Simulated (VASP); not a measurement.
Magnetocrystalline anisotropy of CoO (space group R-3m) from spin-orbit runs on the fixed collinear density, with SAXIS along Cartesian [0 0 1] and [1 0 0]. The cell holds one Co atom, so the order is ferromagnetic, whereas real CoO is antiferromagnetic.

```yaml
crystal:
  lattice:
    - [1.51877, 0.87686, 2.41948]
    - [-1.51877, 0.87686, 2.41948]
    - [0.00000, -1.75372, 2.41948]
  atoms:
    - { symbol: Co, position: [0.00000, 0.00000, 0.00000] }
    - { symbol: O, position: [0.50000, 0.50000, 0.50000] }
```

Level of theory: PBE GGA + U (Dudarev) with spin-orbit coupling, VASP's PBE PAW potentials (set 64) (plane waves; VASP). Settings: 520 eV cut-off, 16×16×16 Γ-centred mesh, tetrahedra with Blöchl corrections, potentials Co O, U − J: Co 3.32 eV.

Such energies are numerically good to about 0.2 meV per cell. The fixed density leaves out the self-consistent response of the orbital moment, which can change the anisotropy of CoO by more.

Q: Which of the two axes is easier, and by how much?

A: [0 0 1] is easier, by 2.8 meV per cell, for this ferromagnetic order and fixed density.

The structure comes from a computed database's CoO entry (R-3m); how it stands against other phases isn't given here. It was relaxed first.
